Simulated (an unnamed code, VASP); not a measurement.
**Two plane-wave programs on AsP**

The input INCAR:

```
ALGO = Normal ; DIPOL = 0.5 0.5 0.500
EDIFF = 1E-6 ; ENCUT = 520
GGA = PE ; IDIPOL = 3
ISIF = 2 ; ISMEAR = 0
IVDW = 12 ; LASPH = T
LCHARG = T ; LDIPOL = T
LELF = T ; LREAL = F
LVACPOTAV = T ; LVHAR = T
LWAVE = F ; NBANDS = 12
NELM = 100 ; PREC = Accurate
SIGMA = 0.1
```

Contents of KPOINTS:

```
k-points
0
Gamma
  6 6 1
```

POSCAR

```
AsP
1.0
    3.2691976080      0.0000000000      0.0000000000
   -1.6345988040      2.8312081785      0.0000000000
    0.0000000000      0.0000000000     28.0000000000
P As
1 1
Direct
    0.3333333333      0.6666666667      0.5221964286
    0.6666666667      0.3333333333      0.4778035714
```

Input for the unnamed code:

```yaml
crystal:
  lattice:
    - [3.269197608, 0.0, 0.0]
    - [-1.634598804, 2.8312081785, 0.0]
    - [0.0, 0.0, 28.0]
  atoms:
    - { symbol: P, position: [0.3333333333, 0.6666666667, 0.5221964286] }
    - { symbol: As, position: [0.6666666667, 0.3333333333, 0.4778035714] }
  periodic: [true, true, false]
basis:
  ecutwfc: 420
kpoints:
  mp_grid: { grid: [6, 6, 1] }
hamiltonian:
  xc: pbe
  dispersion: d3bj
scf:
  occupations: { method: gaussian, width: 0.1 }
output:
  forces: true
  stress: true
  eigenvalues: true
```

The cell was built by a generator and needn't be a form met in nature.

Alike in both runs: task single point; functional PBE; dispersion D3(BJ); k mesh 6 × 6 × 1; occupations gaussian, width 0.1 eV; no spin polarisation.

```csv
,VASP,unnamed code
version,VASP 6.6.1,unnamed code
potentials or method,"VASP PAW PBE potentials, release 64 (P, As)","scalar-relativistic, plane waves, PAW"
plane-wave cutoff (eV),520,420
valence electrons in the cell,10,20
```

|  | VASP | unnamed code | unnamed code less VASP |
| --- | --- | --- | --- |
| gap on the k mesh at the Fermi level (eV) | 1.86 | 1.85 | -0.005 |
| least direct gap on the mesh (eV) | 2.27 | 2.27 | -0.002 |
| rms of the force components (eV/Å) | 1.235 | 1.195 | -0.0398 |

Atom by atom the forces differ by 0.040 eV/Å (rms over components). The two sets of potentials don't hold the same shells in valence.

As with any semilocal functional, this PBE gap is likely too small.

Run times:

|  | unnamed code | VASP |
| --- | --- | --- |
| wall time | 2.1 s | not given |
| run on | 1 thread | 1 core |
| processor | Intel Xeon Platinum 8559C (Emerald Rapids) | Intel Xeon Platinum 8488C (Sapphire Rapids) |
| launch command | `dft run input.yaml --threads 1 --pin off --max-ram 3072MiB --backend cpu --events-out ev --progress --plain --runs-dir out` | `mpirun -np 1 vasp_std > vasp.out` |

Each run was timed once on a host shared with other jobs, which can slow it. A time includes anything else that the run computed. The unnamed code was a development build. These times show the scale of the cost.
